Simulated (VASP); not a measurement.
Level of theory: PBEsol GGA, VASP's PBE PAW potentials (set 64) (plane waves; VASP).

VASP input:

**POSCAR**
```
Yb
1.0
  0.0000000000   2.6404427458   2.6404427458
  2.6404427458   0.0000000000   2.6404427458
  2.6404427458   2.6404427458   0.0000000000
Yb
1
Cartesian
  0.0000000000   0.0000000000   0.0000000000
```

### INCAR
```
PREC = Accurate
ISIF = 3   # ions, shape and volume
EDIFF = 1E-6   # SCF stop (eV)
LASPH = T
LREAL = F   # projection in real space or not
ISMEAR = 0
ALGO = Normal
LCHARG = F
EDIFFG = -0.01   # ionic stop
GGA = PS   # PBEsol
LWAVE = F
NSW = 60
SIGMA = 0.05   # width (eV)
ENCUT = 400   # plane-wave cut-off (eV)
SYSTEM = Yb
LMAXMIX = 6   # l cut-off of mixed one-centre charges
NELM = 100
IBRION = 2
```

File KPOINTS:
```
Automatic mesh
0
Gamma
8 8 8
0 0 0
```

POTCAR, in this order: Yb_2 (PBE.64 set). Program: vasp_std.

The 4f electrons are frozen in the core of the potential for divalent Yb, so the 4f levels are missing from the bands. The 4f shell of divalent Yb is full and carries no moment.

Q: Estimate the energy per atom (σ→0), on VASP's own energy zero (the potential's reference atom), so not a cohesive energy.

A: 
The energy per atom (σ→0) is -169.7 kJ/mol of atoms.

### OSZICAR
```
...
DAV:   4    -0.174611226211E+01   -0.45630E-04   -0.45630E-04   640   0.157E-01
DAV:   5    -0.174611228922E+01   -0.27110E-07   -0.27116E-07   616   0.436E-03    0.823E+00
DAV:   6    -0.175427848404E+01   -0.81662E-02   -0.86870E-04   600   0.277E-01    0.494E+00
DAV:   7    -0.175913778143E+01   -0.48593E-02   -0.20843E-03   560   0.431E-01    0.377E-02
DAV:   8    -0.175911821377E+01    0.19568E-04   -0.44532E-05   552   0.661E-02    0.181E-02
DAV:   9    -0.175911718497E+01    0.10288E-05   -0.69513E-06   616   0.244E-02    0.306E-03
DAV:  10    -0.175911664079E+01    0.54418E-06   -0.15884E-06   480   0.101E-02
   1 F= -.17591166E+01 E0= -.17590477E+01  d E =-.175912E+01
```

The compound is Yb in the fcc structure. It was relaxed first, which changed the volume by -11 %. The start is the result of an earlier pass.
